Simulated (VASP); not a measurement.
OSZICAR of a VASP run on TlI (space group Pm-3m):

**OSZICAR**
```
       N       E                     dE             d eps       ncg     rms          rms(c)
DAV:   1     0.327480509016E+02    0.32748E+02   -0.66678E+03  3020   0.330E+02
DAV:   2    -0.797235962762E+02   -0.11247E+03   -0.10607E+03  3550   0.121E+02
DAV:   3    -0.840593745983E+02   -0.43358E+01   -0.43010E+01  3644   0.203E+01
DAV:   4    -0.840980297032E+02   -0.38655E-01   -0.38644E-01  3448   0.205E+00
DAV:   5    -0.840987563082E+02   -0.72661E-03   -0.72656E-03  3636   0.270E-01    0.240E+00
DAV:   6    -0.798107667639E+02    0.42880E+01   -0.89056E-01  3058   0.416E+00    0.293E+00
DAV:   7    -0.791990892495E+02    0.61168E+00   -0.19152E-01  3080   0.151E+00    0.201E+00
DAV:   8    -0.792591390749E+02   -0.60050E-01   -0.19675E-01  3048   0.140E+00    0.441E-01
DAV:   9    -0.791986170268E+02    0.60522E-01   -0.91083E-02  2990   0.103E+00    0.443E-01
DAV:  10    -0.792006697327E+02   -0.20527E-02   -0.15636E-03  3656   0.124E-01    0.439E-01
DAV:  11    -0.792013388011E+02   -0.66907E-03   -0.11339E-03  3144   0.111E-01    0.242E-01
DAV:  12    -0.792025659470E+02   -0.12271E-02   -0.21730E-03  3326   0.155E-01    0.170E-01
DAV:  13    -0.792022924429E+02    0.27350E-03   -0.10724E-03  3024   0.135E-01    0.120E-01
DAV:  14    -0.792019561534E+02    0.33629E-03   -0.30765E-04  3088   0.795E-02    0.545E-02
DAV:  15    -0.792029113675E+02   -0.95521E-03   -0.66706E-04  3018   0.104E-01    0.190E-02
DAV:  16    -0.792028499473E+02    0.61420E-04   -0.21378E-05  3590   0.186E-02    0.175E-02
DAV:  17    -0.792028574447E+02   -0.74973E-05   -0.24597E-07  3440   0.174E-03    0.190E-02
DAV:  18    -0.792029980736E+02   -0.14063E-03   -0.11616E-05  3044   0.128E-02    0.114E-02
DAV:  19    -0.792031051720E+02   -0.10710E-03   -0.59601E-05  3032   0.300E-02    0.150E-02
DAV:  20    -0.792031095120E+02   -0.43400E-05   -0.23924E-06  3518   0.486E-03    0.158E-02
DAV:  21    -0.792031115218E+02   -0.20098E-05   -0.58971E-07  3108   0.337E-03    0.142E-02
DAV:  22    -0.792031115376E+02   -0.15714E-07   -0.14277E-07  3186   0.142E-03
   1 F= -.79203112E+02 E0= -.79203112E+02  d E =-.308716E-18
 imaginary and real dielectric function
```

Task: Which electronic solver shows in the log?

Result: It is blocked Davidson (ALGO = Normal, or the opening steps of other solvers). The INCAR had ALGO = Normal.

Task: Can the final energy be trusted as converged?

Result: Self-consistency was reached. It stopped with EDIFF = 1E-7, NELM = 100 (r2SCAN meta-GGA, plane waves, VASP's PBE PAW potentials (set 64)). The dielectric response may not be converged in the k-mesh; for small gaps it tends to come out too large.

The structure comes from a computed database's TlI entry (Pm-3m); how it stands against other phases isn't given here. It was relaxed first.
